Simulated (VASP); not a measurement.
Computed with r2SCAN meta-GGA, VASP's PBE PAW potentials (set 64) (plane waves; VASP).

A VASP calculation is set up with these files.

KPOINTS:
```
Automatic
0
G
  5 5 8
```

**INCAR**
```
! general
SYSTEM  = TiO2
PREC    = Accurate
ENCUT   = 620
LREAL   = .FALSE.
LASPH   = .TRUE.

! electronic loop
EDIFF   = 1E-6
NELM    = 100
ALGO    = Normal
LMAXMIX = 4
LMIXTAU = .TRUE.

! smearing
ISMEAR  = 0
SIGMA   = 0.05

! functional
METAGGA = R2SCAN

! ions
IBRION  = 2
NSW     = 40
ISIF    = 3
EDIFFG  = -0.02
PSTRESS = 300

! output
LWAVE   = .FALSE.
LCHARG  = .FALSE.
```

File POSCAR:
```
TiO2
1.0
  4.4200222598   0.0000000000   0.0000000000
  0.0000000000   4.4200222598   0.0000000000
  0.0000000000   0.0000000000   2.8953429023
Ti O
2 4
Direct
  0.0000000000   0.0000000000   0.0000000000
  0.5000000000   0.5000000000   0.5000000000
  0.3021082072   0.3021082072   1.0000000000
  0.8021082072   0.1978917928   0.5000000000
  0.1978917928   0.8021082072   0.5000000000
  0.6978917928   0.6978917928   0.0000000000
```

POTCAR, in this order: Ti_sv O (PBE.64 set). Program: vasp_std.

Output of the run:

**OUTCAR**
```
 ion  position               nearest neighbor table
   1  0.000  0.000  0.000-   3 1.89   6 1.89   5 1.90   4 1.90   4 1.90   5 1.90
   2  0.500  0.500  0.500-   4 1.89   5 1.89   3 1.90   6 1.90   3 1.90   6 1.90
   3  0.302  0.302  0.000-   1 1.89   2 1.90   2 1.90
   4  0.802  0.198  0.500-   2 1.89   1 1.90   1 1.90
   5  0.198  0.802  0.500-   2 1.89   1 1.90   1 1.90
   6  0.698  0.698  0.000-   1 1.89   2 1.90   2 1.90
  LATTYP: Found a simple tetragonal cell.
 ALAT       =     4.4200222598
 C/A-ratio  =     0.6550516563
 Subroutine PRICEL returns:
 Original cell was already a primitive cell.
 Subroutine GETGRP returns: Found 16 space group operations
The static configuration has the point symmetry D_2h.
 The point group associated with its full space group is D_4h.
The dynamic configuration has the point symmetry D_2h.
 Subroutine INISYM returns: Found 16 space group operations
 Subroutine IBZKPT returns following result:
 Found     30 irreducible k-points:

 Following reciprocal coordinates:
            Coordinates               Weight
  0.000000  0.000000  0.000000      1.000000
  0.200000  0.000000  0.000000      4.000000
  0.400000  0.000000  0.000000      4.000000
  0.200000  0.200000  0.000000      4.000000
  0.400000  0.200000  0.000000      8.000000
  0.400000  0.400000  0.000000      4.000000
  0.000000  0.000000  0.125000      2.000000
  0.200000  0.000000  0.125000      8.000000
  0.400000  0.000000  0.125000      8.000000
  0.200000  0.200000  0.125000      8.000000
  0.400000  0.200000  0.125000     16.000000
  0.400000  0.400000  0.125000      8.000000
  0.000000  0.000000  0.250000      2.000000
  0.200000  0.000000  0.250000      8.000000
  0.400000  0.000000  0.250000      8.000000
  0.200000  0.200000  0.250000      8.000000
  0.400000  0.200000  0.250000     16.000000
  0.400000  0.400000  0.250000      8.000000
...
```

### OSZICAR
```
       N       E                     dE             d eps       ncg     rms          rms(c)
DAV:   1     0.742410990610E+03    0.74241E+03   -0.28415E+04  1680   0.238E+03
DAV:   2     0.365042969629E+02   -0.70591E+03   -0.68335E+03  1764   0.659E+02
DAV:   3    -0.939722880637E+02   -0.13048E+03   -0.12600E+03  2688   0.242E+02
DAV:   4    -0.100400865026E+03   -0.64286E+01   -0.64204E+01  2288   0.555E+01
DAV:   5    -0.100664875242E+03   -0.26401E+00   -0.26394E+00  2388   0.991E+00    0.376E+01
DAV:   6    -0.710266316885E+02    0.29638E+02   -0.77435E+01  2104   0.115E+02    0.107E+01
DAV:   7    -0.682537602347E+02    0.27729E+01   -0.50220E+00  2388   0.165E+01    0.630E+00
DAV:   8    -0.745802989639E+02   -0.63265E+01   -0.21473E+00  1900   0.145E+01    0.293E+00
DAV:   9    -0.683108005641E+02    0.62695E+01   -0.13733E+00  1748   0.111E+01    0.117E+00
DAV:  10    -0.691231470467E+02   -0.81235E+00   -0.36458E-01  2012   0.504E+00    0.802E-01
DAV:  11    -0.691432348248E+02   -0.20088E-01   -0.11187E-02  2328   0.941E-01    0.979E-01
DAV:  12    -0.692427396584E+02   -0.99505E-01   -0.24750E-02  1860   0.141E+00    0.552E-01
DAV:  13    -0.692699790478E+02   -0.27239E-01   -0.21923E-02  1964   0.172E+00    0.197E-01
DAV:  14    -0.692735759112E+02   -0.35969E-02   -0.34069E-03  2264   0.541E-01    0.119E-01
DAV:  15    -0.692726423645E+02    0.93355E-03   -0.46677E-04  2164   0.227E-01    0.762E-02
DAV:  16    -0.692736713368E+02   -0.10290E-02   -0.71475E-04  2016   0.224E-01    0.786E-03
DAV:  17    -0.692738578164E+02   -0.18648E-03   -0.89274E-05  1972   0.982E-02    0.105E-02
DAV:  18    -0.692738770101E+02   -0.19194E-04   -0.14744E-05  1884   0.432E-02    0.113E-02
DAV:  19    -0.692738729938E+02    0.40163E-05   -0.10304E-05  1976   0.361E-02    0.241E-03
DAV:  20    -0.692738775630E+02   -0.45692E-05   -0.26347E-06  1480   0.123E-02    0.254E-03
DAV:  21    -0.692738770997E+02    0.46331E-06   -0.32052E-07  1100   0.606E-03
   1 F= -.58682325E+02 E0= -.58682325E+02  d E =-.586823E+02
```

**OUTCAR**
```
------------------------ aborting loop because EDIFF is reached ----------------------------------------
  FORCE on cell =-STRESS in cart. coord.  units (eV):
  Direction    XX          YY          ZZ          XY          YZ          ZX
  --------------------------------------------------------------------------------------
  Total       10.5825033     10.5825033     10.6078661      0.0000000      0.0000000      0.0000000
  in kB      299.7437072    299.7437072    300.4620953      0.0000000      0.0000000      0.0000000
  external PRESSURE =      -0.0168301 kB  Pullay stress =     300.0000000 kB
  volume of cell :       56.57
      direct lattice vectors                 reciprocal lattice vectors
     4.420022260  0.000000000  0.000000000     0.226243204  0.000000000  0.000000000
     0.000000000  4.420022260  0.000000000     0.000000000  0.226243204  0.000000000
     0.000000000  0.000000000  2.895342902     0.000000000  0.000000000  0.345382234
 POSITION                                       TOTAL-FORCE (eV/Angst)
 -----------------------------------------------------------------------------------
      0.00000      0.00000      0.00000         0.000000     -0.000000     -0.000000
      2.21001      2.21001      1.44767         0.000000     -0.000000     -0.000000
      1.33533      1.33533      0.00000         0.003975      0.003975     -0.000000
      3.54534      0.87469      1.44767         0.003975     -0.003975      0.000000
      0.87469      3.54534      1.44767        -0.003975      0.003975     -0.000000
      3.08470      3.08470      0.00000        -0.003975     -0.003975      0.000000
 -----------------------------------------------------------------------------------
    total drift:                                0.000000      0.000000     -0.000000
  FREE ENERGIE OF THE ION-ELECTRON SYSTEM (eV)
  ---------------------------------------------------
  free  energy   TOTEN  =       -69.2738770997 eV

  energy  without entropy=      -69.2738770997  energy(sigma->0) =      -69.27387710
  enthalpy is  TOTEN    =       -58.6823253867 eV   P V=       10.5915517130

 reached required accuracy - stopping structural energy minimisation
```
(Selected blocks of OUTCAR.)

The compound is TiO2 in the rutile structure. It was relaxed first under an external pressure of 30 GPa.
